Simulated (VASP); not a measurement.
Consider the following.

```yaml
crystal:
  lattice:
    - [0.00000, 1.76792, 1.76792]
    - [1.76792, 0.00000, 1.76792]
    - [1.76792, 1.76792, 0.00000]
  atoms:
    - { symbol: C, position: [0.00000, 0.00000, 0.00000] }
    - { symbol: C, position: [0.25000, 0.25000, 0.25000] }
```

Calculation: LDA (Ceperley-Alder, Perdew-Zunger), VASP's LDA PAW potentials (set 64) (plane waves; VASP 6.6.1). Settings: 600 eV cut-off, 14×14×14 Γ-centred mesh, Gaussian smearing of 0.050 eV, potentials C.

Stress in GPa, positive for a compressed cell; the cube axes lie along x, y and z, and the ions stay on their sites.

| strain | σxx | σyy | σzz |
|---|---|---|---|
| none | -0.79 | -0.79 | -0.79 |
| εzz = +0.5 % | -1.51 | -1.51 | -6.25 |
| εzz = -0.5 % | -0.03 | -0.03 | 4.74 |
| εzz = +1.0 % | -2.18 | -2.18 | -11.65 |
| εzz = -1.0 % | 0.78 | 0.78 | 10.34 |
| εzz = +1.5 % | -2.81 | -2.81 | -16.97 |
| εzz = -1.5 % | 1.64 | 1.64 | 16.02 |
| εzz = +2.0 % | -3.39 | -3.39 | -22.22 |
| εzz = -2.0 % | 2.55 | 2.55 | 21.77 |

Question: Fit C11 and C12 to these rows, and predict the stress for εzz = +3.0 %.

Answer: Least squares on Δσ_i = −C11 ε_i − C12 (ε_j + ε_k) over all components shown gives C11 = 1100 GPa and C12 = 148 GPa, and so σxx, σyy, σzz = -5.24, -5.24, -33.78 GPa. The run gave -4.43, -4.43, -32.51 GPa; the difference holds the non-linear terms and numerical noise.

Left out are shears, moved atoms, failed runs and, from the fit, strains over 2.5 %.

The compound is C in the diamond structure.
